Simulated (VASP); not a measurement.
# MoW3Se8 (Pmm2) in VASP: single point with r2SCAN+rVV10

Aim: the single point of MoW3Se8 with r2SCAN+rVV10.

Everything below comes from runs of VASP 6.6.1. Logs are shortened: lines on timing, memory, paths and dates and some standing lists are left out, and cuts for length are marked.

### 1 The cell of the first run

Symmetry: Pmm2, No. 25, orthorhombic system. Conventional cell: a = 3.301 Å, b = 13.134 Å, c = 5.719 Å, α = 90.00°, β = 90.00°, γ = 90.00°. W (site symmetry mm2) has 6 Se at 2.53 Å and 6 W at 3.30 Å within 3.4 Å. Within 3.4 Å of W (site symmetry mm2) lie 6 Se at 2.52 to 2.53 Å and 4 Mo at 3.29 to 3.31 Å and 2 W at 3.30 Å. W (site symmetry mm2) has 6 Se at 2.53 Å and 6 W at 3.30 Å within 3.4 Å. Se (site symmetry m) has 3 W at 2.53 Å and 7 Se at 3.30 to 3.33 Å within 3.4 Å. Within 3.4 Å of Se (site symmetry m) lie 2 W at 2.53 Å and 1 Mo at 2.53 Å and 7 Se at 3.30 to 3.32 Å. Within 3.4 Å of Se (site symmetry m) lie 3 W at 2.53 Å and 7 Se at 3.30 to 3.33 Å. Se (site symmetry m) has 1 W at 2.52 Å and 2 Mo at 2.53 Å and 7 Se at 3.30 to 3.33 Å within 3.4 Å. Within 3.4 Å of Mo (site symmetry mm2) lie 6 Se at 2.53 Å and 4 W at 3.29 to 3.31 Å and 2 Mo at 3.30 Å.

### 2 Single point, r2SCAN+rVV10

POSCAR

```
MoW3Se8
1.0
    3.3012980320      0.0000000000      0.0000000000
    0.0000000000     13.1341210649      0.0000000000
    0.0000000000      0.0000000000      5.7193204180
W Se Mo
3 8 1
Direct
    0.0000000000      0.5000000000      0.8333401129
    0.5000000000      0.0000000000      0.6654795968
    0.5000000000      0.5000000000      0.3333271769
    0.5000000000      0.6267633246      0.6666323801
    0.0000000000      0.1263475928      0.8332205008
    0.5000000000      0.3732366754      0.6666323801
    0.0000000000      0.8736524072      0.8332205008
    0.0000000000      0.6267568606      0.1666527650
    0.5000000000      0.1266352649      0.3335372748
    0.0000000000      0.3732431394      0.1666527650
    0.5000000000      0.8733647351      0.3335372748
    0.0000000000      0.0000000000      0.1677672421
```

INCAR.step1

```
PREC     = Accurate       # precision mode
ENCUT    = 550            # plane-wave cutoff, eV
ISMEAR   = -1             # smearing method
SIGMA    = 0.02           # smearing width, eV
LREAL    = False          # projectors in reciprocal space
LASPH    = True           # aspherical terms in the spheres
NELM     = 120            # most SCF steps
NBANDS   = 64             # bands
GGA      = PE             # functional
ALGO     = Normal         # electronic algorithm
EDIFF    = 1E-5           # SCF threshold, eV
LWAVE    = True           # write WAVECAR
LCHARG   = False          # write CHGCAR
GGA_COMPAT= False
```

INCAR.step2

```
PREC     = Accurate       # precision mode
ENCUT    = 550            # plane-wave cutoff, eV
EDIFF    = 1E-6           # SCF threshold, eV
ISMEAR   = -1             # smearing method
SIGMA    = 0.02           # smearing width, eV
LREAL    = False          # projectors in reciprocal space
LASPH    = True           # aspherical terms in the spheres
NELM     = 120            # most SCF steps
ALGO     = Normal         # electronic algorithm
ISIF     = 2              # what is computed and relaxed
LWAVE    = False          # write WAVECAR
LCHARG   = False          # write CHGCAR
METAGGA  = R2SCAN         # meta-GGA
LMIXTAU  = True         
LUSE_VDW = True         
IVDW_NL  = 2            
BPARAM   = 11.95        
CPARAM   = 0.0093       
NBANDS   = 64             # bands
ISTART   = 1            
GGA_COMPAT= False
```

KPOINTS

```
regular mesh
0
Gamma
  8 2 4
```

Potentials or basis: VASP PAW PBE potentials, release 64 (W_sv, Se, Mo_sv).

Command:

```console
$ cat potpaw_PBE.64/W_sv/POTCAR potpaw_PBE.64/Se/POTCAR potpaw_PBE.64/Mo_sv/POTCAR > POTCAR
$ cp INCAR.step1 INCAR
$ mpirun -np 1 vasp_std > vasp.out
$ cp INCAR.step2 INCAR
$ mpirun -np 1 vasp_std > vasp.out
```

OUTCAR:

```text
PREC = Accurate
   ENCUT = 550
   EDIFF = 1E-6
   ISMEAR = -1
   LREAL = False
   LASPH = True
   NELM = 120
   ISIF = 2
   METAGGA = R2SCAN
   IVDW_NL = 2
   BPARAM = 11.95
   ISTART = 1

 ion  position               nearest neighbor table
   1  0.000  0.500  0.833-   4 2.53   6 2.53   4 2.53   6 2.53   8 2.53  10 2.53   3 3.30   3 3.30
                             3 3.30   3 3.30
   2  0.500  0.000  0.665-   9 2.52  11 2.52   5 2.53   7 2.53   5 2.53   7 2.53  12 3.29  12 3.29
                            12 3.31  12 3.31
   3  0.500  0.500  0.333-   8 2.53  10 2.53   8 2.53  10 2.53   4 2.53   6 2.53   1 3.30   1 3.30
                             1 3.30   1 3.30
   4  0.500  0.627  0.667-   1 2.53   1 2.53   3 2.53
   5  0.000  0.126  0.833-   2 2.53   2 2.53  12 2.53
   6  0.500  0.373  0.667-   1 2.53   1 2.53   3 2.53
   7  0.000  0.874  0.833-   2 2.53   2 2.53  12 2.53
   8  0.000  0.627  0.167-   3 2.53   3 2.53   1 2.53
   9  0.500  0.127  0.334-   2 2.52  12 2.53  12 2.53
  10  0.000  0.373  0.167-   3 2.53   3 2.53   1 2.53
  11  0.500  0.873  0.334-   2 2.52  12 2.53  12 2.53
  12  0.000  0.000  0.168-   9 2.53  11 2.53   9 2.53  11 2.53   5 2.53   7 2.53   2 3.29   2 3.29
                             2 3.31   2 3.31

  LATTYP: Found a simple orthorhombic cell.
 ALAT       =     3.3012980320
 B/A-ratio  =     1.7324459539
 C/A-ratio  =     3.9784717822

  Lattice vectors:

 A1 = (  -3.3012980320,   0.0000000000,   0.0000000000)
 A2 = (   0.0000000000,   0.0000000000,   5.7193204180)
 A3 = (   0.0000000000,  13.1341210649,   0.0000000000)

Analysis of symmetry for initial positions (statically):
=====================================================================
 Subroutine PRICEL returns:
 Original cell was already a primitive cell.

 Routine SETGRP: Setting up the symmetry group for a
 simple orthorhombic supercell.

 Subroutine GETGRP returns: Found  4 space group operations
 (whereof  4 operations were pure point group operations)
 out of a pool of  8 trial point group operations.

The static configuration has the point symmetry C_2v.

Analysis of symmetry for dynamics (positions and initial velocities):
=====================================================================
 Subroutine PRICEL returns:
 Original cell was already a primitive cell.

 Routine SETGRP: Setting up the symmetry group for a
 simple orthorhombic supercell.

 Subroutine GETGRP returns: Found  4 space group operations
 (whereof  4 operations were pure point group operations)
 out of a pool of  8 trial point group operations.

The dynamic configuration has the point symmetry C_2v.

 Subroutine INISYM returns: Found  4 space group operations
 (whereof  4 operations are pure point group operations),
 and found     1 'primitive' translations

----------------------------------------------------------------------------------------

                                     Primitive cell

  volume of cell :     247.9877

  direct lattice vectors                    reciprocal lattice vectors
     3.301298032  0.000000000  0.000000000     0.302911155  0.000000000  0.000000000
     0.000000000 13.134121065  0.000000000     0.000000000  0.076137565  0.000000000
     0.000000000  0.000000000  5.719320418     0.000000000  0.000000000  0.174845948

  length of vectors
     3.301298032 13.134121065  5.719320418     0.302911155  0.076137565  0.174845948

  position of ions in fractional coordinates (direct lattice)
     0.000000000  0.500000000  0.833340113
     0.500000000  0.000000000  0.665479597
     0.500000000  0.500000000  0.333327177
     0.500000000  0.626763325  0.666632380
     0.000000000  0.126347593  0.833220501
     0.500000000  0.373236675  0.666632380
     0.000000000  0.873652407  0.833220501
     0.000000000  0.626756861  0.166652765
     0.500000000  0.126635265  0.333537275
     0.000000000  0.373243139  0.166652765
     0.500000000  0.873364735  0.333537275
     0.000000000  0.000000000  0.167767242

  ion indices of the primitive-cell ions
   primitive index   ion index
                 1           1
                 2           2
                 3           3
                 4           4
                 5           5
                 6           6
                 7           7
                 8           8
                 9           9
                10          10
                11          11
                12          12

----------------------------------------------------------------------------------------

 KPOINTS: regular mesh

Automatic generation of k-mesh.
 Grid dimensions read from file:
 generate k-points for:    8    2    4

 Generating k-lattice:

  Cartesian coordinates                     Fractional coordinates (reciprocal lattice)
     0.037863894  0.000000000  0.000000000     0.125000000  0.000000000  0.000000000
     0.000000000  0.038068783  0.000000000     0.000000000  0.500000000  0.000000000
     0.000000000  0.000000000  0.043711487     0.000000000  0.000000000  0.250000000

  Length of vectors
     0.037863894  0.038068783  0.043711487

  Shift w.r.t. Gamma in fractional coordinates (k-lattice)
     0.000000000  0.000000000  0.000000000

 Subroutine IBZKPT returns following result:
 ===========================================

 Found     30 irreducible k-points:

 Following reciprocal coordinates:
            Coordinates               Weight
  0.000000  0.000000  0.000000      1.000000
  0.125000  0.000000  0.000000      2.000000
  0.250000  0.000000  0.000000      2.000000
  0.375000  0.000000  0.000000      2.000000
  0.500000  0.000000  0.000000      1.000000
  0.000000  0.500000  0.000000      1.000000
[... 16 lines left out ...]
  0.250000  0.000000  0.500000      2.000000
  0.375000  0.000000  0.500000      2.000000
 [... further k-points ...]
   k-points           NKPTS =     30   k-points in BZ     NKDIM =     30   number of bands    NBANDS=     64
   number of dos      NEDOS =    301   number of ions     NIONS =     12
   total plane-waves  NPLWV = 134400
   dimension x,y,z NGX =    28 NGY =  100 NGZ =   48
   dimension x,y,z NGXF=    56 NGYF=  200 NGZF=   96
   ions per type =               3   8   1
   NGX,Y,Z   is equivalent  to a cutoff of  14.10, 12.66, 13.95 a.u.
   NGXF,Y,Z  is equivalent  to a cutoff of  28.20, 25.32, 27.90 a.u.
 SYSTEM =  unknown system
   PREC   = accura    normal or accurate (medium, high low for compatibility)
   ISTART =      1    job   : 0-new  1-cont  2-samecut
   ICHARG =      0    charge: 1-file 2-atom 10-const
   ISPIN  =      1    spin polarized calculation?
   LNONCOLLINEAR =      F non collinear calculations
   LSORBIT =      F    spin-orbit coupling
   LASPH  =      T    aspherical Exc in radial PAW
   ENCUT  =  550.0 eV  40.42 Ry    6.36 a.u.   6.31 25.12 10.94*2*pi/ulx,y,z
   NELM   =    120;   NELMIN=  2; NELMDL=  0     # of ELM steps
   EDIFF  = 0.1E-05   stopping-criterion for ELM
   LREAL  =      F    real-space projection
   EDIFFG = 0.1E-04   stopping-criterion for IOM
   NSW    =      0    number of steps for IOM
   IBRION =     -1    ionic relax: 0-MD 1-quasi-New 2-CG
   NFREE  =      0    steps in history (QN), initial steepest desc. (CG)
   ISIF   =      2    stress and relaxation
   ISYM   =      2    0-nonsym 1-usesym 2-fastsym
   POTIM  = 0.5000    time-step for ionic-motion
   TEBEG  =    0.0;   TEEND  =   0.0 temperature during run
   PSTRESS=    0.0 pullay stress
   NELECT =     104.0000    total number of electrons
   NUPDOWN=      -1.0000    fix difference up-down
   EMIN   =  10.00;   EMAX   =-10.00  energy-range for DOS
   EFERMI =   0.00;   METHOD = LEGACY
   ISMEAR =    -1;   SIGMA  =   0.02  broadening in eV -4-tet -1-fermi 0-gaus
   EFERMI_NEDOS =   21; number of points for ismear=-14 and -15
   IALGO  =     38    algorithm
   IMIX   =      4    mixing-type and parameters
     AMIX     =   0.40;   BMIX     =  1.00
     AMIX_MAG =   1.60;   BMIX_MAG =  1.00
  volume/ion in A,a.u.               =      20.67       139.46
  Fermi-wavevector in a.u.,A,eV,Ry     =   1.225394  2.315660 20.430391  1.501591
  Thomas-Fermi vector in A             =   2.360434
   LORBIT       =      0    0 simple, 1 ext, 2 COOP (PROOUT), +10 PAW based schemes
   METAGGA = R2SCAN    functional components
   LHFCALC =     F    Hartree Fock is set to
   AEXX    =    0.0000 exact exchange contribution
   IVDW_NL    =     2    kernel type
   BPARAM     =11.9500
   IVDW    =     0    specifies the selected vdW correction
   LEPSILON=     F    determine dielectric tensor
   LRPA    =     F    only Hartree local field effects (RPA)
 non-spin polarized calculation
  energy-cutoff  :      550.00
  volume of cell :      247.99
 maximum number of plane-waves:      7286
 NGX is ok and might be reduce to    28
   NGX = 13   NGY = 51   NGZ = 21

 number of electron     103.9999996 magnetization

 Free energy of the ion-electron system (eV)
  ---------------------------------------------------
  ext. energy  EPLUGINS =         0.00000000
  ---------------------------------------------------
  free energy    TOTEN  =      -300.27693228 eV

  energy without entropy =     -300.27693228  energy(sigma->0) =     -300.27693228

 E-fermi :   6.2861     XC(G=0): -11.2896

 val. band max:        5.8871656104   @ k =   0.0000   0.0000   0.0000
 cond. band min:       6.9653763070   @ k =   0.3750   0.0000   0.0000
 fundamental gap:      1.0782106965
 Fermi energy:         6.2861345348

 k-point     1 :       0.0000    0.0000    0.0000
  band No.  band energies     occupation
      1     -70.4429      2.00000
      2     -70.3825      2.00000
      3     -70.3711      2.00000
      4     -57.2831      2.00000
      5     -34.0968      2.00000
      6     -34.0499      2.00000
[... 1597 lines left out ...]
     63       9.4440      0.00000
     64       9.7823      0.00000

 [... further k-points ...]

------------------------ aborting loop because EDIFF is reached ----------------------------------------

  FORCE on cell =-STRESS in cart. coord.  units (eV):
  Direction    XX          YY          ZZ          XY          YZ          ZX
  --------------------------------------------------------------------------------------
  -------------------------------------------------------------------------------------
  Total        0.9651639      1.0426581      0.9674539      0.0000000      0.0000000      0.0000000
  in kB        6.2356463      6.7363139      6.2504411      0.0000000      0.0000000      0.0000000
  external PRESSURE =       6.4074671 kB  Pullay stress =       0.0000000 kB

 VOLUME and BASIS-vectors are now :
 -----------------------------------------------------------------------------
  energy-cutoff  :      550.00
  volume of cell :      247.99
      direct lattice vectors                 reciprocal lattice vectors
     3.301298032  0.000000000  0.000000000     0.302911155  0.000000000  0.000000000
     0.000000000 13.134121065  0.000000000     0.000000000  0.076137565  0.000000000
     0.000000000  0.000000000  5.719320418     0.000000000  0.000000000  0.174845948

 POSITION                                       TOTAL-FORCE (eV/Angst)
 -----------------------------------------------------------------------------------
      0.00000      6.56706      4.76614        -0.000000      0.000000      0.000115
      1.65065      0.00000      3.80609        -0.000000      0.000000      0.001280
      1.65065      6.56706      1.90640        -0.000000      0.000000      0.000082
      1.65065      8.23199      3.81268        -0.000000      0.073949      0.000039
      0.00000      1.65946      4.76546         0.000000      0.067848      0.006424
      1.65065      4.90214      3.81268        -0.000000     -0.073949      0.000039
      0.00000     11.47466      4.76546         0.000000     -0.067848      0.006424
      0.00000      8.23190      0.95314        -0.000000      0.073892     -0.000150
      1.65065      1.66324      1.90761        -0.000000      0.063082     -0.006669
      0.00000      4.90222      0.95314        -0.000000     -0.073892     -0.000150
      1.65065     11.47088      1.90761        -0.000000     -0.063082     -0.006669
      0.00000      0.00000      0.95951        -0.000000      0.000000     -0.000765
 -----------------------------------------------------------------------------------
    total drift:                                0.000000      0.000000     -0.000095

  FREE ENERGIE OF THE ION-ELECTRON SYSTEM (eV)
  ---------------------------------------------------
  free  energy   TOTEN  =      -300.2769322835 eV

  energy  without entropy=     -300.2769322835  energy(sigma->0) =     -300.27693228
```

It took 26 min on 1 thread of AMD EPYC 9R45 (Zen 5), shared host; peak memory 1.1 GiB.

Results:

```
Free energy            : -300.2769 eV
Pressure               : 0.6 GPa
Largest force          : 0.074 eV/Å
Band gap on the k mesh : 1.08 eV (least direct gap 1.39 eV)
```

Forces in eV/Å, atoms in the order of the input:
```
W    0.000  0.000  0.000
W    0.000  0.000  0.001
W    0.000  0.000  0.000
Se   0.000  0.074  0.000
Se   0.000  0.068  0.006
Se   0.000 -0.074  0.000
Se   0.000 -0.068  0.006
Se   0.000  0.074  0.000
Se   0.000  0.063 -0.007
Se   0.000 -0.074  0.000
Se   0.000 -0.063 -0.007
Mo   0.000  0.000 -0.001
```

Caveat: the PAW data sets were made with another functional, which shifts forces and pressure a little; spin-orbit coupling is left out, which moves the levels of the heavy elements. A k mesh can miss the band edges.
